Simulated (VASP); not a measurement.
Output of a VASP run:

File OSZICAR:
```
       N       E                     dE             d eps       ncg     rms          rms(c)
DAV:   1     0.347759013898E+03    0.34776E+03   -0.10356E+04  2560   0.154E+03
DAV:   2     0.567482244478E+02   -0.29101E+03   -0.27581E+03  3256   0.348E+02
DAV:   3    -0.127649738042E+02   -0.69513E+02   -0.66693E+02  3992   0.191E+02
DAV:   4    -0.232077258593E+02   -0.10443E+02   -0.10203E+02  4632   0.637E+01
DAV:   5    -0.239524581248E+02   -0.74473E+00   -0.74226E+00  4432   0.180E+01    0.678E+00
DAV:   6    -0.232595723256E+02    0.69289E+00   -0.38327E+00  4056   0.139E+01    0.435E+00
DAV:   7    -0.231935478040E+02    0.66025E-01   -0.12189E+00  4040   0.748E+00    0.310E+00
DAV:   8    -0.232019838179E+02   -0.84360E-02   -0.18125E-01  4688   0.401E+00    0.160E+00
DAV:   9    -0.232046287550E+02   -0.26449E-02   -0.18157E-02  4032   0.918E-01    0.664E-01
DAV:  10    -0.232054194426E+02   -0.79069E-03   -0.42411E-03  4648   0.634E-01    0.167E-01
DAV:  11    -0.232056933367E+02   -0.27389E-03   -0.16032E-03  3736   0.227E-01    0.760E-02
DAV:  12    -0.232058648746E+02   -0.17154E-03   -0.31537E-04  4416   0.161E-01    0.572E-02
DAV:  13    -0.232058904640E+02   -0.25589E-04   -0.67248E-05  4584   0.523E-02    0.266E-02
DAV:  14    -0.232059027836E+02   -0.12320E-04   -0.31851E-05  4352   0.399E-02    0.915E-03
DAV:  15    -0.232059045564E+02   -0.17728E-05   -0.41193E-06  3936   0.142E-02    0.494E-03
DAV:  16    -0.232059052135E+02   -0.65717E-06   -0.19470E-06  3032   0.108E-02
   1 F= -.23205905E+02 E0= -.23205905E+02  d E =-.129213E-11  mag=    -0.0000     0.0000     0.0000
       N       E                     dE             ncg
       N       E                     dE             ncg
```

**OUTCAR**
```
------------------------ aborting loop because EDIFF is reached ----------------------------------------
  FORCE on cell =-STRESS in cart. coord.  units (eV):
  Direction    XX          YY          ZZ          XY          YZ          ZX
  --------------------------------------------------------------------------------------
  Total       -0.0514937     -0.0514937     -0.0328962      0.0000000      0.0000000      0.0000000
  in kB       -0.7311554     -0.7311553     -0.4670913      0.0000000      0.0000000      0.0000000
  external PRESSURE =      -0.6431340 kB  Pullay stress =       0.0000000 kB
  volume of cell :      112.84
      direct lattice vectors                 reciprocal lattice vectors
     2.121973560  1.225121636  7.234093093     0.235629703  0.136040877  0.046078116
    -2.121973560  1.225121636  7.234093093    -0.235629703  0.136040877  0.046078116
     0.000000000 -2.450244252  7.234093091     0.000000000 -0.272081755  0.046078097
 POSITION                                       TOTAL-FORCE (eV/Angst)
 -----------------------------------------------------------------------------------
      0.00000     -0.00000     10.85114         0.000000      0.000000      0.000000
      0.00000      0.00000      0.00000         0.000000      0.000000     -0.000000
      0.00000     -0.00000     15.98211         0.000000      0.000000     -0.010732
      0.00000     -0.00000      5.72017         0.000000     -0.000000      0.010732
 -----------------------------------------------------------------------------------
    total drift:                                0.000000      0.000000     -0.000000
  FREE ENERGIE OF THE ION-ELECTRON SYSTEM (eV)
  ---------------------------------------------------
  free  energy   TOTEN  =       -23.2059052135 eV

  energy  without entropy=      -23.2059052135  energy(sigma->0) =      -23.20590521

 Ion:    1  E_soc:     -0.0079940

 Ion:    2  E_soc:     -0.5831819

 Ion:    3  E_soc:     -0.0022833

 Ion:    4  E_soc:     -0.0022833
```
(Selected blocks of OUTCAR.)

File POSCAR:
```
KLaS2
1
    2.1219735605     1.2251216360     7.2340930925
   -2.1219735605     1.2251216360     7.2340930925
    0.0000000000    -2.4502442518     7.2340930909
K La S
1 1 2
Direct
  0.5000000000   0.5000000000   0.5000000000
  0.0000000000   0.0000000000   0.0000000000
  0.7364254876   0.7364254876   0.7364254876
  0.2635745124   0.2635745124   0.2635745124
```

Problem. Reconstruct the remaining input files.

Solution. One answer among several that fit: the input of the run itself, PBEsol GGA with spin-orbit coupling, plane waves, VASP's PBE PAW potentials (set 64).

KPOINTS_OPT:
```
k-points along high-symmetry lines
7
Line-mode
Reciprocal
  0.000000   0.000000   0.000000 ! GAMMA
  0.500000   0.500000   0.500000 ! T

  0.500000   0.500000   0.500000 ! T
  0.814142   0.185858   0.500000 ! H_2

  0.500000  -0.185858   0.185858 ! H_0
  0.500000   0.000000   0.000000 ! L

  0.500000   0.000000   0.000000 ! L
  0.000000   0.000000   0.000000 ! GAMMA

  0.000000   0.000000   0.000000 ! GAMMA
  0.342929  -0.342929   0.000000 ! S_0

  0.657071   0.000000   0.342929 ! S_2
  0.500000   0.000000   0.500000 ! F

  0.500000   0.000000   0.500000 ! F
  0.000000   0.000000   0.000000 ! GAMMA
```

File KPOINTS:
```
Automatic mesh
0
Gamma
6 6 6
0 0 0
```

### INCAR
```
SYSTEM = KLaS2
PREC = Accurate
ENCUT = 400
EDIFF = 1E-6
NELM = 100
ALGO = Normal
LREAL = .FALSE.
LASPH = .TRUE.
ISMEAR = 0
SIGMA = 0.05
GGA = PS
LMAXMIX = 6
LWAVE = .FALSE.
LCHARG = .FALSE.
LSORBIT = .TRUE.
MAGMOM = 0 0 0 0 0 0 0 0 0 0 0 0
GGA_COMPAT = .FALSE.
```

POTCAR, in this order: K_sv La S (PBE.64 set). Program: vasp_ncl.

The structure comes from a computed database's KLaS2 entry (R-3m); how it stands against other phases isn't given here. It was relaxed first.
